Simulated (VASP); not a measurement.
# Rh, surface energy: which settings are enough?

Rh, slab, 9 atoms in the cell. R2SCAN; PAW potentials Rh_pv (PBE set). VASP 6.6.1.

Wanted: surface energy within 0.02 J/m²; top spacing change within 0.8 % of the bulk spacing; face levels within 0.05 eV.

Crystal: Rh, Fm-3m; Vacuum (Å): 12; k-point spacing in the plane (1/Å): 0.25; Face: (1 0 0).

Face levels: vacuum level at each face, counted from the Fermi level.

The series start from free planes on each face: 2; EDIFFG: -0.02; ionic algorithm: IBRION 2; LREAL: .FALSE.; Cutoff ENCUT (eV): 320; atomic planes: 5. Each series keeps the choices made before it, and each single choice may use up half of a tolerance. Times cover all steps of a run.

## Free planes on each face

| Free planes on each face | Surface energy (J/m²) | Top spacing change (% of the bulk spacing) | Face levels, largest deviation (eV) | Time (s) |
|---|---|---|---|---|
| 1 | 2.593 | -4.35 | 0.008 | 383 |
| all (reference) | 2.586 | -4.62 | 0.000 | 440 |

Chosen: 1, the loosest value from which every tighter one stays within half of the tolerance.

## EDIFFG

| EDIFFG | Surface energy (J/m²) | Top spacing change (% of the bulk spacing) | Face levels, largest deviation (eV) |
|---|---|---|---|
| -0.1 | 2.594 | -4.11 | 0.001 |
| -0.05 | 2.594 | -4.11 | 0.001 |
| -0.02 | 2.593 | -4.35 | 0.000 |
| -0.005 (reference) | 2.593 | -4.35 | 0.000 |

Chosen: -0.1.

## Ionic algorithm

| Ionic algorithm | Surface energy (J/m²) | Top spacing change (% of the bulk spacing) | Face levels, largest deviation (eV) |
|---|---|---|---|
| IBRION 2 | 2.594 | -4.11 | 0.000 |
| IBRION 1 | 2.593 | -4.26 | 0.001 |
| IBRION 1, MAXMIX 40 | 2.593 | -4.26 | 0.001 |
| IBRION 2, POTIM 0.2 | 2.593 | -4.19 | 0.001 |
| IBRION 3 | 2.593 | -4.13 | 0.000 |

Chosen: IBRION 2.

## LREAL

| LREAL | Surface energy (J/m²) | Top spacing change (% of the bulk spacing) | Face levels, largest deviation (eV) | Time (s) |
|---|---|---|---|---|
| .FALSE. | 2.594 | -4.11 | 0.000 | 329 |
| Auto | 2.593 | -4.09 | 0.000 | 355 |

Chosen: .FALSE..

## Cutoff ENCUT (eV)

| Cutoff ENCUT (eV) | Surface energy (J/m²) | Top spacing change (% of the bulk spacing) | Face levels, largest deviation (eV) |
|---|---|---|---|
| 240 | 2.611 | -4.32 | 0.007 |
| 280 | 2.593 | -4.41 | 0.001 |
| 320 | 2.594 | -4.11 | 0.001 |
| 370 (reference) | 2.593 | -4.38 | 0.000 |

Chosen: 280.

## Atomic planes

| Atomic planes | Surface energy (J/m²) | Top spacing change (% of the bulk spacing) | Face levels, largest deviation (eV) |
|---|---|---|---|
| 4 | 2.698 | -2.78 | 0.014 |
| 5 | 2.593 | -4.41 | 0.057 |
| 7 | 2.574 | -3.35 | 0.013 |
| 9 (reference) | 2.578 | -3.92 | 0.000 |

Chosen: 9; the next looser run is off by more than half of the tolerance, so convergence isn't shown beyond this value.

## All choices together

| Input | Surface energy (J/m²) | Top spacing change (% of the bulk spacing) | Face levels, largest deviation (eV) | Time (s) |
|---|---|---|---|---|
| program defaults, 7 A of vacuum, k spacing 0.5 1/A (naive) | 2.500 | -3.94 | 0.145 | 19 |
| chosen settings | 2.578 | -3.92 | 0.010 | 1010 |
| reference settings throughout | 2.569 | -4.05 | 0.000 | 3689 |

The chosen settings stay within the tolerance of the reference run, but the reference itself isn't shown to be converged in: atomic planes.

Values of the reference run: Face levels: 5.115, 5.115 eV.

## The input

INCAR.step1:
```
SYSTEM = Rh
PREC = Accurate ; ENCUT = 280
EDIFF = 1E-6 ; ISMEAR = 1
SIGMA = 0.1 ; LREAL = .FALSE.
LASPH = .TRUE. ; ALGO = Normal
NELM = 120 ; LWAVE = .FALSE.
LCHARG = .FALSE. ; METAGGA = R2SCAN
LMIXTAU = .TRUE. ; KPAR = 4
```

INCAR.step3, as INCAR.step1 but for:
```
- EDIFF = 1E-6
+ EDIFF = 1E-7
+ LVHAR = .TRUE.
+ LVACPOTAV = .TRUE.
+ LDIPOL = .TRUE.
+ IDIPOL = 3
+ DIPOL = 0.5 0.5 0.5
+ AMIN = 0.01
+ IBRION = 2
+ NSW = 80
+ EDIFFG = -0.1
+ ISIF = 2
```

KPOINTS.step1:
```
Automatic mesh
0
Gamma
  10 10 28
  0 0 0
```

KPOINTS.step2:
```
Automatic mesh
0
Gamma
  10 10 1
  0 0 0
```

POSCAR.step1:
```
Rh
1.0
    2.6850430223      0.0000000000      0.0000000000
    0.0000000000      2.6850430223      0.0000000000
    1.3425215112      1.3425215112      1.8986121289
Rh
1
Direct
    0.0000000000      0.0000000000      0.0000000000
```

POSCAR.step2:
```
Rh
1.0
    2.6850430223      0.0000000000      0.0000000000
    0.0000000000      2.6850430223      0.0000000000
    0.0000000000      0.0000000000     27.1888970297
Rh
9
Direct
    0.2500000000      0.2500000000      0.2206783156
    0.7500000000      0.7500000000      0.2905087367
    0.2500000000      0.2500000000      0.3603391578
    0.7500000001      0.7500000001      0.4301695789
    0.2500000001      0.2500000001      0.5000000000
    0.7500000001      0.7500000001      0.5698304211
    0.2500000001      0.2500000001      0.6396608422
    0.7500000001      0.7500000001      0.7094912633
    0.2500000002      0.2500000002      0.7793216844
```

POSCAR.step3:
```
Rh
1.0
    2.6850430223      0.0000000000      0.0000000000
    0.0000000000      2.6850430223      0.0000000000
    0.0000000000      0.0000000000     27.1888970297
Rh
9
Selective dynamics
Direct
    0.2500000000      0.2500000000      0.2206783156  T T T
    0.7500000000      0.7500000000      0.2905087367  F F F
    0.2500000000      0.2500000000      0.3603391578  F F F
    0.7500000001      0.7500000001      0.4301695789  F F F
    0.2500000001      0.2500000001      0.5000000000  F F F
    0.7500000001      0.7500000001      0.5698304211  F F F
    0.2500000001      0.2500000001      0.6396608422  F F F
    0.7500000001      0.7500000001      0.7094912633  F F F
    0.2500000002      0.2500000002      0.7793216844  T T T
```

Commands (each step's output is kept before the next begins):
```
cat potpaw_PBE.64/Rh_pv/POTCAR > POTCAR
cp INCAR.step1 INCAR
cp KPOINTS.step1 KPOINTS
cp POSCAR.step1 POSCAR
mpirun -np 4 vasp_std > vasp.out
rm WAVECAR CHG
cp KPOINTS.step2 KPOINTS
cp POSCAR.step2 POSCAR
mpirun -np 4 vasp_std > vasp.out
rm WAVECAR CHG
cp INCAR.step3 INCAR
cp POSCAR.step3 POSCAR
mpirun -np 4 vasp_std > vasp.out
```

The chosen input took VASP 6.6.1 1010 s on 4 cores (Intel Xeon 6975P-C (Granite Rapids)), a shared host.

## An input that fails: too few ionic steps

It ends without the result that was asked for.

Changes against the starting input:
```
(step 3)
- NSW = 80
+ NSW = 2
```
